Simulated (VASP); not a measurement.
# NaPt (P2_13) in VASP: a series of runs

Runs on NaPt. Level: r2SCAN. Tasks: single point.

Program: VASP 6.6.1. These are calculated values, not measurements. Logs are shortened: lines on timing, memory, paths and dates and some standing lists are left out, and cuts for length are marked.

**1. The cell of the first run**

Symmetry: P2_13, No. 198, cubic system. Conventional cell: a = 5.096 Å, b = 5.096 Å, c = 5.096 Å, α = 90.00°, β = 90.00°, γ = 90.00°. Within 3.4 Å of Na (site symmetry 3) lie 7 Pt at 2.56 to 2.87 Å and 6 Na at 3.12 Å. Within 3.4 Å of Pt (site symmetry 3) lie 7 Na at 2.56 to 2.87 Å and 6 Pt at 3.15 Å.

**2. Single point, r2SCAN**

The input, POSCAR:

```
NaPt
1.0
    5.0964301959      0.0000000000      0.0000000000
    0.0000000000      5.0964301959      0.0000000000
    0.0000000000      0.0000000000      5.0964301959
Na Pt
4 4
Direct
    0.1340000000      0.1340000000      0.1340000000
    0.3660000000      0.8660000000      0.6340000000
    0.6340000000      0.3660000000      0.8660000000
    0.8660000000      0.6340000000      0.3660000000
    0.8445000000      0.8445000000      0.8445000000
    0.6555000000      0.1555000000      0.3445000000
    0.3445000000      0.6555000000      0.1555000000
    0.1555000000      0.3445000000      0.6555000000
```

The input, INCAR.step1:

```
PREC = Accurate
ENCUT = 520
ISMEAR = 0
SIGMA = 0.1
LREAL = False
LASPH = True
NELM = 100
NBANDS = 44
GGA = PE
ALGO = Normal
EDIFF = 1E-4
LWAVE = True
LCHARG = False
```

The input, INCAR.step2:

```
PREC = Accurate
ENCUT = 520
EDIFF = 1E-6
ISMEAR = 0
SIGMA = 0.1
LREAL = False
LASPH = True
NELM = 100
ALGO = Normal
ISIF = 2
LWAVE = False
LCHARG = False
METAGGA = R2SCAN
LMIXTAU = True
NBANDS = 44
ISTART = 1
```

The input, KPOINTS:

```
Automatic mesh
0
Gamma
  4 4 4
```

Potentials or basis: VASP PAW PBE potentials, release 64 (Na_pv, Pt).

On the command line:

```
> cat potpaw_PBE.64/Na_pv/POTCAR potpaw_PBE.64/Pt/POTCAR > POTCAR
> cp INCAR.step1 INCAR
> mpirun -np 1 vasp_std > vasp.out
> cp INCAR.step2 INCAR
> mpirun -np 1 vasp_std > vasp.out
```

OUTCAR:

```text
PREC = Accurate
   ENCUT = 520
   EDIFF = 1E-6
   ISMEAR = 0
   LREAL = False
   LASPH = True
   NELM = 100
   ISIF = 2
   METAGGA = R2SCAN
   ISTART = 1

 ion  position               nearest neighbor table
   1  0.134  0.134  0.134-   5 2.56   6 2.67   7 2.67   8 2.67   7 2.87   6 2.87   8 2.87
   2  0.366  0.866  0.634-   6 2.56   5 2.67   7 2.67   8 2.67   8 2.87   7 2.87   5 2.87
   3  0.634  0.366  0.866-   7 2.56   6 2.67   5 2.67   8 2.67   5 2.87   6 2.87   8 2.87
   4  0.866  0.634  0.366-   8 2.56   6 2.67   7 2.67   5 2.67   6 2.87   5 2.87   7 2.87
   5  0.844  0.844  0.844-   1 2.56   2 2.67   3 2.67   4 2.67   3 2.87   2 2.87   4 2.87   6 3.15
                             7 3.15   8 3.15   6 3.15   8 3.15   7 3.15
   6  0.656  0.156  0.344-   2 2.56   1 2.67   3 2.67   4 2.67   4 2.87   3 2.87   1 2.87   8 3.15
                             5 3.15   5 3.15   7 3.15   7 3.15   8 3.15
   7  0.344  0.656  0.156-   3 2.56   2 2.67   1 2.67   4 2.67   1 2.87   2 2.87   4 2.87   8 3.15
                             5 3.15   8 3.15   6 3.15   6 3.15   5 3.15
   8  0.156  0.344  0.656-   4 2.56   2 2.67   3 2.67   1 2.67   2 2.87   1 2.87   3 2.87   7 3.15
                             5 3.15   7 3.15   5 3.15   6 3.15   6 3.15

  LATTYP: Found a simple cubic cell.
 ALAT       =     5.0964301959

  Lattice vectors:

 A1 = (   5.0964301959,   0.0000000000,   0.0000000000)
 A2 = (   0.0000000000,   5.0964301959,   0.0000000000)
 A3 = (   0.0000000000,   0.0000000000,   5.0964301959)

Analysis of symmetry for initial positions (statically):
=====================================================================
 Subroutine PRICEL returns:
 Original cell was already a primitive cell.

 Routine SETGRP: Setting up the symmetry group for a
 simple cubic supercell.

 Subroutine GETGRP returns: Found 12 space group operations
 (whereof  3 operations were pure point group operations)
 out of a pool of 48 trial point group operations.

The static configuration has the point symmetry C_3 .
 The point group associated with its full space group is T   .

Analysis of symmetry for dynamics (positions and initial velocities):
=====================================================================
 Subroutine PRICEL returns:
 Original cell was already a primitive cell.

 Routine SETGRP: Setting up the symmetry group for a
 simple cubic supercell.

 Subroutine GETGRP returns: Found 12 space group operations
 (whereof  3 operations were pure point group operations)
 out of a pool of 48 trial point group operations.

The dynamic configuration has the point symmetry C_3 .
 The point group associated with its full space group is T   .

 Subroutine INISYM returns: Found 12 space group operations
 (whereof  3 operations are pure point group operations),
 and found     1 'primitive' translations

----------------------------------------------------------------------------------------

                                     Primitive cell

  volume of cell :     132.3726

  direct lattice vectors                    reciprocal lattice vectors
     5.096430196  0.000000000  0.000000000     0.196215775  0.000000000  0.000000000
     0.000000000  5.096430196  0.000000000     0.000000000  0.196215775  0.000000000
     0.000000000  0.000000000  5.096430196     0.000000000  0.000000000  0.196215775

  length of vectors
     5.096430196  5.096430196  5.096430196     0.196215775  0.196215775  0.196215775

  position of ions in fractional coordinates (direct lattice)
     0.134000000  0.134000000  0.134000000
     0.366000000  0.866000000  0.634000000
     0.634000000  0.366000000  0.866000000
     0.866000000  0.634000000  0.366000000
     0.844500000  0.844500000  0.844500000
     0.655500000  0.155500000  0.344500000
     0.344500000  0.655500000  0.155500000
     0.155500000  0.344500000  0.655500000

  ion indices of the primitive-cell ions
   primitive index   ion index
                 1           1
                 2           2
                 3           3
                 4           4
                 5           5
                 6           6
                 7           7
                 8           8

----------------------------------------------------------------------------------------

 KPOINTS: Automatic mesh

Automatic generation of k-mesh.
 Grid dimensions read from file:
 generate k-points for:    4    4    4

 Generating k-lattice:

  Cartesian coordinates                     Fractional coordinates (reciprocal lattice)
     0.049053944  0.000000000  0.000000000     0.250000000  0.000000000  0.000000000
     0.000000000  0.049053944  0.000000000     0.000000000  0.250000000  0.000000000
     0.000000000  0.000000000  0.049053944     0.000000000  0.000000000  0.250000000

  Length of vectors
     0.049053944  0.049053944  0.049053944

  Shift w.r.t. Gamma in fractional coordinates (k-lattice)
     0.000000000  0.000000000  0.000000000

 Subroutine IBZKPT returns following result:
 ===========================================

 Found     11 irreducible k-points:

 Following reciprocal coordinates:
            Coordinates               Weight
  0.000000  0.000000  0.000000      1.000000
  0.250000  0.000000  0.000000      6.000000
  0.500000  0.000000  0.000000      3.000000
  0.250000  0.250000  0.000000     12.000000
  0.500000  0.250000  0.000000      6.000000
 -0.250000  0.500000  0.000000      6.000000
  0.500000  0.500000  0.000000      3.000000
  0.250000  0.250000  0.250000      8.000000
  0.500000  0.250000  0.250000     12.000000
  0.500000  0.500000  0.250000      6.000000
  0.500000  0.500000  0.500000      1.000000
   k-points           NKPTS =     11   k-points in BZ     NKDIM =     11   number of bands    NBANDS=     44
   number of dos      NEDOS =    301   number of ions     NIONS =      8
   total plane-waves  NPLWV =  64000
   dimension x,y,z NGX =    40 NGY =   40 NGZ =   40
   dimension x,y,z NGXF=    80 NGYF=   80 NGZF=   80
   ions per type =               4   4
   NGX,Y,Z   is equivalent  to a cutoff of  13.05, 13.05, 13.05 a.u.
   NGXF,Y,Z  is equivalent  to a cutoff of  26.10, 26.10, 26.10 a.u.
 SYSTEM =  unknown system
   PREC   = accura    normal or accurate (medium, high low for compatibility)
   ISTART =      1    job   : 0-new  1-cont  2-samecut
   ICHARG =      0    charge: 1-file 2-atom 10-const
   ISPIN  =      1    spin polarized calculation?
   LNONCOLLINEAR =      F non collinear calculations
   LSORBIT =      F    spin-orbit coupling
   LASPH  =      T    aspherical Exc in radial PAW
   ENCUT  =  520.0 eV  38.22 Ry    6.18 a.u.   9.48  9.48  9.48*2*pi/ulx,y,z
   NELM   =    100;   NELMIN=  2; NELMDL=  0     # of ELM steps
   EDIFF  = 0.1E-05   stopping-criterion for ELM
   LREAL  =      F    real-space projection
   EDIFFG = 0.1E-04   stopping-criterion for IOM
   NSW    =      0    number of steps for IOM
   IBRION =     -1    ionic relax: 0-MD 1-quasi-New 2-CG
   NFREE  =      0    steps in history (QN), initial steepest desc. (CG)
   ISIF   =      2    stress and relaxation
   ISYM   =      2    0-nonsym 1-usesym 2-fastsym
   POTIM  = 0.5000    time-step for ionic-motion
   TEBEG  =    0.0;   TEEND  =   0.0 temperature during run
   PSTRESS=    0.0 pullay stress
   NELECT =      68.0000    total number of electrons
   NUPDOWN=      -1.0000    fix difference up-down
   EMIN   =  10.00;   EMAX   =-10.00  energy-range for DOS
   EFERMI =   0.00;   METHOD = LEGACY
   ISMEAR =     0;   SIGMA  =   0.10  broadening in eV -4-tet -1-fermi 0-gaus
   EFERMI_NEDOS =   21; number of points for ismear=-14 and -15
   IALGO  =     38    algorithm
   IMIX   =      4    mixing-type and parameters
     AMIX     =   0.40;   BMIX     =  1.00
     AMIX_MAG =   1.60;   BMIX_MAG =  1.00
  volume/ion in A,a.u.               =      16.55       111.66
  Fermi-wavevector in a.u.,A,eV,Ry     =   1.311128  2.477672 23.389181  1.719056
  Thomas-Fermi vector in A             =   2.441611
   LORBIT       =      0    0 simple, 1 ext, 2 COOP (PROOUT), +10 PAW based schemes
   METAGGA = R2SCAN    functional components
   LHFCALC =     F    Hartree Fock is set to
   AEXX    =    0.0000 exact exchange contribution
   IVDW    =     0    specifies the selected vdW correction
   LEPSILON=     F    determine dielectric tensor
   LRPA    =     F    only Hartree local field effects (RPA)
 non-spin polarized calculation
 Gauss-broadening in eV      SIGMA  =   0.10
  energy-cutoff  :      520.00
  volume of cell :      132.37
 maximum number of plane-waves:      3585
 NGX is ok and might be reduce to    40
   NGX = 19   NGY = 19   NGZ = 19

 number of electron      68.0000005 magnetization

 Free energy of the ion-electron system (eV)
  ---------------------------------------------------
  ext. energy  EPLUGINS =         0.00000000
  ---------------------------------------------------
  free energy    TOTEN  =      -217.77408458 eV

  energy without entropy =     -217.73332536  energy(sigma->0) =     -217.75370497

 E-fermi :   4.9175     XC(G=0): -11.7103

 val. band max:        4.9001627318   @ k =   0.2500   0.0000   0.0000
 cond. band min:       5.0732360073   @ k =   0.5000   0.5000   0.5000
 fundamental gap:      0.1730732755
 Fermi energy:         4.9175006939

 k-point     1 :       0.0000    0.0000    0.0000
  band No.  band energies     occupation
      1     -18.7034      2.00000
      2     -18.7034      2.00000
      3     -18.7034      2.00000
      4     -18.6822      2.00000
      5     -18.6822      2.00000
      6     -18.6822      2.00000
[... 36 lines left out ...]
     43      13.6057      0.00000
     44      13.6058      0.00000

 k-point     2 :       0.2500    0.0000    0.0000
  band No.  band energies     occupation
      1     -18.7215      2.00000
      2     -18.7120      2.00000
      3     -18.6971      2.00000
      4     -18.6867      2.00000
      5     -18.6782      2.00000
      6     -18.6555      2.00000
[... 36 lines left out ...]
     43      12.8139      0.00000
     44      13.8988      0.00000

 k-point     3 :       0.5000    0.0000    0.0000
  band No.  band energies     occupation
      1     -18.7236      2.00000
      2     -18.7236      2.00000
      3     -18.6954      2.00000
      4     -18.6954      2.00000
      5     -18.6537      2.00000
      6     -18.6537      2.00000
[... 36 lines left out ...]
     43      13.9372      0.00000
     44      13.9372      0.00000

 k-point     4 :       0.2500    0.2500    0.0000
  band No.  band energies     occupation
      1     -18.7259      2.00000
      2     -18.7119      2.00000
      3     -18.6986      2.00000
      4     -18.6802      2.00000
      5     -18.6781      2.00000
      6     -18.6618      2.00000
[... 271 lines left out ...]
     43      14.0429      0.00000
     44      14.0429      0.00000

 k-point    10 :       0.5000    0.5000    0.2500
  band No.  band energies     occupation
      1     -18.7269      2.00000
      2     -18.7269      2.00000
      3     -18.6995      2.00000
      4     -18.6995      2.00000
      5     -18.6580      2.00000
      6     -18.6580      2.00000
[... 36 lines left out ...]
     43      14.4784      0.00000
     44      14.4784      0.00000

 k-point    11 :       0.5000    0.5000    0.5000
  band No.  band energies     occupation
      1     -18.7220      2.00000
      2     -18.7220      2.00000
      3     -18.7220      2.00000
      4     -18.7220      2.00000
      5     -18.6314      2.00000
      6     -18.6314      2.00000
[... 36 lines left out ...]
     43      16.0515      0.00000
     44      16.0515      0.00000

------------------------ aborting loop because EDIFF is reached ----------------------------------------

  FORCE on cell =-STRESS in cart. coord.  units (eV):
  Direction    XX          YY          ZZ          XY          YZ          ZX
  --------------------------------------------------------------------------------------
  -------------------------------------------------------------------------------------
  Total        4.9679388      4.9679388      4.9679388     -0.0000000      0.0000000      0.0000000
  in kB       60.1296365     60.1296365     60.1296365     -0.0000000      0.0000000      0.0000000
  external PRESSURE =      60.1296365 kB  Pullay stress =       0.0000000 kB

 VOLUME and BASIS-vectors are now :
 -----------------------------------------------------------------------------
  energy-cutoff  :      520.00
  volume of cell :      132.37
      direct lattice vectors                 reciprocal lattice vectors
     5.096430196  0.000000000  0.000000000     0.196215775  0.000000000  0.000000000
     0.000000000  5.096430196  0.000000000     0.000000000  0.196215775  0.000000000
     0.000000000  0.000000000  5.096430196     0.000000000  0.000000000  0.196215775

 POSITION                                       TOTAL-FORCE (eV/Angst)
 -----------------------------------------------------------------------------------
      0.68292      0.68292      0.68292         0.677635      0.677635      0.677635
      1.86529      4.41351      3.23114        -0.677635     -0.677635      0.677635
      3.23114      1.86529      4.41351         0.677635     -0.677635     -0.677635
      4.41351      3.23114      1.86529        -0.677635      0.677635     -0.677635
      4.30394      4.30394      4.30394         0.529002      0.529002      0.529002
      3.34071      0.79249      1.75572        -0.529002     -0.529002      0.529002
      1.75572      3.34071      0.79249         0.529002     -0.529002     -0.529002
      0.79249      1.75572      3.34071        -0.529002      0.529002     -0.529002
 -----------------------------------------------------------------------------------
    total drift:                               -0.000000     -0.000000      0.000000

  FREE ENERGIE OF THE ION-ELECTRON SYSTEM (eV)
  ---------------------------------------------------
  free  energy   TOTEN  =      -217.7740845790 eV

  energy  without entropy=     -217.7333253613  energy(sigma->0) =     -217.75370497
```

Wall time 98 s (1 thread of Intel Xeon 6975P-C (Granite Rapids), shared host); peak memory 0.27 GiB.

Results:

| Item | Value |
| --- | --- |
| Free energy | -217.7741 eV |
| Pressure | 6.0 GPa |
| Largest force | 1.174 eV/Å |
| Band gap on the k mesh | zero (bands 34 and 35 overlap by 0.97 eV) |

Forces in eV/Å, atoms in the order of the input:
```
Na   0.678  0.678  0.678
Na  -0.678 -0.678  0.678
Na   0.678 -0.678 -0.678
Na  -0.678  0.678 -0.678
Pt   0.529  0.529  0.529
Pt  -0.529 -0.529  0.529
Pt   0.529 -0.529 -0.529
Pt  -0.529  0.529 -0.529
```

Levels at points of the mesh, in eV from the Fermi level:
| k point | band 32 | band 33 | band 34 | band 35 | band 36 | band 37 |
| --- | --- | --- | --- | --- | --- | --- |
| (0.00, 0.00, 0.00) | -0.27 | -0.27 | 0.89 | 0.89 | 0.89 | 3.71 |
| (0.50, 0.00, 0.00) | -0.63 | -0.08 | -0.08 | 2.39 | 2.39 | 3.10 |
| (0.50, 0.50, 0.00) | -0.79 | -0.31 | -0.31 | -0.08 | -0.08 | 4.32 |
| (0.50, 0.50, 0.50) | -0.72 | 0.16 | 0.16 | 0.16 | 0.16 | 2.22 |

Caveat: the cell stands under pressure; the PAW data sets were made with another functional, which shifts forces and pressure a little; spin-orbit coupling is left out, which moves the levels of the heavy elements.

[end of part 1 of 2]
